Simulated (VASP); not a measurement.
Output of a VASP run:

OSZICAR:
```
       N       E                     dE             d eps       ncg     rms          rms(c)
DAV:   1     0.440632406411E+03    0.44063E+03   -0.21188E+04    90   0.319E+03
DAV:   2     0.390275865569E+02   -0.40160E+03   -0.39228E+03    98   0.936E+02
DAV:   3    -0.254261831638E+02   -0.64454E+02   -0.63642E+02    99   0.230E+02
DAV:   4    -0.286096708445E+02   -0.31835E+01   -0.31274E+01    91   0.696E+01
DAV:   5    -0.287877345340E+02   -0.17806E+00   -0.17778E+00   108   0.130E+01    0.302E+01
DAV:   6    -0.511171107946E+02   -0.22329E+02   -0.15424E+02    84   0.114E+02    0.409E+01
DAV:   7    -0.257688265632E+02    0.25348E+02   -0.56638E+01   100   0.832E+01    0.913E+00
DAV:   8    -0.253573879105E+02    0.41144E+00   -0.17019E+01   116   0.237E+01    0.133E+01
DAV:   9    -0.252250148688E+02    0.13237E+00   -0.13194E+01   116   0.154E+01    0.619E+00
DAV:  10    -0.249766848042E+02    0.24833E+00   -0.16596E-01   108   0.369E+00    0.555E+00
DAV:  11    -0.250200296755E+02   -0.43345E-01   -0.60521E+00   116   0.580E+00    0.631E+00
DAV:  12    -0.249835700591E+02    0.36460E-01   -0.80064E-02    98   0.160E+00    0.486E+00
DAV:  13    -0.249452311972E+02    0.38339E-01   -0.90924E-03   116   0.639E-01    0.385E+00
DAV:  14    -0.249475743931E+02   -0.23432E-02   -0.66122E-03    92   0.688E-01    0.292E+00
DAV:  15    -0.249151581608E+02    0.32416E-01   -0.10609E-02   108   0.733E-01    0.342E+00
DAV:  16    -0.248048734001E+02    0.11028E+00   -0.12053E-01   116   0.276E+00    0.789E-01
DAV:  17    -0.248051619559E+02   -0.28856E-03   -0.75397E-03   100   0.568E-01    0.126E+00
DAV:  18    -0.248029046278E+02    0.22573E-02   -0.44038E-04   116   0.175E-01    0.603E-01
DAV:  19    -0.248043178130E+02   -0.14132E-02   -0.24518E-04    92   0.111E-01    0.110E+00
DAV:  20    -0.248036305038E+02    0.68731E-03   -0.24297E-03   116   0.467E-01    0.854E-01
DAV:  21    -0.248040817409E+02   -0.45124E-03   -0.21755E-04    92   0.114E-01    0.955E-01
DAV:  22    -0.248030365050E+02    0.10452E-02   -0.20395E-04   108   0.142E-01    0.728E-01
DAV:  23    -0.248022593773E+02    0.77713E-03   -0.11641E-04   116   0.871E-02    0.387E-01
DAV:  24    -0.248020378415E+02    0.22154E-03   -0.31781E-05   108   0.472E-02    0.180E-01
DAV:  25    -0.248019861126E+02    0.51729E-04   -0.99151E-06   100   0.247E-02    0.644E-02
DAV:  26    -0.248019818095E+02    0.43030E-05   -0.28006E-06    60   0.170E-02    0.444E-02
DAV:  27    -0.248019793509E+02    0.24586E-05   -0.13317E-06    52   0.140E-02    0.928E-03
DAV:  28    -0.248019790687E+02    0.28219E-06   -0.69308E-07    41   0.136E-02
   1 F= -.24801979E+02 E0= -.24799559E+02  d E =-.726089E-02
```

**OUTCAR**
```
------------------------ aborting loop because EDIFF is reached ----------------------------------------
  FORCE on cell =-STRESS in cart. coord.  units (eV):
  Direction    XX          YY          ZZ          XY          YZ          ZX
  --------------------------------------------------------------------------------------
  Total        4.7224070      4.7224070      4.6603145      0.0000000      0.0000000      0.0000000
  in kB      100.9690948    100.9690948     99.6415056      0.0000000      0.0000000      0.0000000
  external PRESSURE =     100.5265651 kB  Pullay stress =       0.0000000 kB
  volume of cell :       74.94
      direct lattice vectors                 reciprocal lattice vectors
    -1.940690000  1.940690000  4.974085000     0.000000000  0.257640324  0.100521000
     1.940690000 -1.940690000  4.974085000     0.257640324  0.000000000  0.100521000
     1.940690000  1.940690000 -4.974085000     0.257640324  0.257640324  0.000000000
 POSITION                                       TOTAL-FORCE (eV/Angst)
 -----------------------------------------------------------------------------------
      0.00000      0.00000      0.00000         0.000000      0.000000     -0.000000
      0.00000      1.94069      2.48704         0.000000      0.000000     -0.000000
      1.94069      0.00000      2.48704         0.000000      0.000000     -0.000000
      0.00000      0.00000      3.72002        -0.000000     -0.000000     -3.310825
      0.00000      0.00000      6.22815         0.000000      0.000000      3.310825
 -----------------------------------------------------------------------------------
    total drift:                                0.000000      0.000000     -0.000000
  FREE ENERGIE OF THE ION-ELECTRON SYSTEM (eV)
  ---------------------------------------------------
  free  energy   TOTEN  =       -24.8019790687 eV

  energy  without entropy=      -24.7947181837  energy(sigma->0) =      -24.79955877
```
(Selected blocks of OUTCAR.)

File POSCAR:
```
Lu(CoGe)2
1
   -1.9406900000     1.9406900000     4.9740850000
    1.9406900000    -1.9406900000     4.9740850000
    1.9406900000     1.9406900000    -4.9740850000
Lu Co Ge
1 2 2
Direct
  0.0000000000   0.0000000000   0.0000000000
  0.7500000000   0.2500000000   0.5000000000
  0.2500000000   0.7500000000   0.5000000000
  0.3739400000   0.3739400000   0.0000000000
  0.6260600000   0.6260600000   0.0000000000
```

Question: Write an INCAR and KPOINTS that could have produced this output.

Answer: One answer among several that fit: the input of the run itself, PBE GGA, plane waves, VASP's PBE PAW potentials (set 64).

File KPOINTS:
```
K-points
0
G
  1 1 1
```

### INCAR
```
LREAL=.FALSE.   # projection in real space or not
PREC=Accurate
LASPH=.TRUE.   # aspherical one-centre terms
ENCUT=400   # plane-wave cut-off (eV)
ISMEAR=1   # Methfessel-Paxton
GGA=PE   # PBE
ALGO=Normal
ISIF=2   # forces and stress, cell fixed
NELM=100
LWAVE=.FALSE.
EDIFF=1E-6   # SCF stop (eV)
SYSTEM=Lu(CoGe)2
LCHARG=.FALSE.
SIGMA=0.1
LMAXMIX=6   # l cut-off of mixed one-centre charges
```

POTCAR, in this order: Lu_3 Co Ge_d (PBE.64 set). Program: vasp_std.

The structure comes from a computed database's Co2LuGe2 entry (I4/mmm); how it stands against other phases isn't given here. The cell was not relaxed at this level. The k-mesh is coarse (spacing up to 2.29 per Å, 2π included), so the numbers may not be converged in it. The run is one of a series of settings (KPOINTS 1×1×1 Γ-centred mesh against the base run), some of them coarse on purpose. The run is not spin-polarised, so no magnetic state was tried. The electron count is odd and the run is not spin-polarised, which forces a metal.
